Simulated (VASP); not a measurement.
Here is the system:

```yaml
crystal:
  lattice:
    - [0.00000, 2.29357, 2.29357]
    - [2.29357, 0.00000, 2.29357]
    - [2.29357, 2.29357, 0.00000]
  atoms:
    - { symbol: Zr, position: [0.00000, 0.00000, 0.00000] }
    - { symbol: N, position: [0.50000, 0.50000, 0.50000] }
```

All values below come from r2SCAN meta-GGA, VASP's PBE PAW potentials (set 64) (plane waves; VASP). Run with 520 eV cut-off, 15×15×15 Γ-centred mesh, tetrahedra with Blöchl corrections, potentials Zr_sv N.

Give the energies of bands 6 to 11 at the high-symmetry points, in eV from the Fermi level.

```json
[
 {"band": "6", "Γ": "-3.06", "X": "-5.01", "U": "-5.91", "L": "-8.10", "W": "-5.89"},
 {"band": "7", "Γ": "-3.06", "X": "-3.58", "U": "-5.17", "L": "-6.15", "W": "-5.15"},
 {"band": "8", "Γ": "-3.06", "X": "-3.58", "U": "-4.90", "L": "-6.15", "W": "-5.15"},
 {"band": "9", "Γ": "-0.43", "X": "-3.57", "U": "-0.78", "L": "3.08", "W": "1.00"},
 {"band": "10", "Γ": "-0.43", "X": "3.42", "U": "3.46", "L": "3.12", "W": "1.00"},
 {"band": "11", "Γ": "-0.43", "X": "4.54", "U": "3.70", "L": "3.12", "W": "4.55"}
]
```

It has no gap at this level: it comes out as a metal or semimetal.

The compound is ZrN in the rock salt structure. It was relaxed first. The electron count is odd and the run is not spin-polarised, which forces a metal.
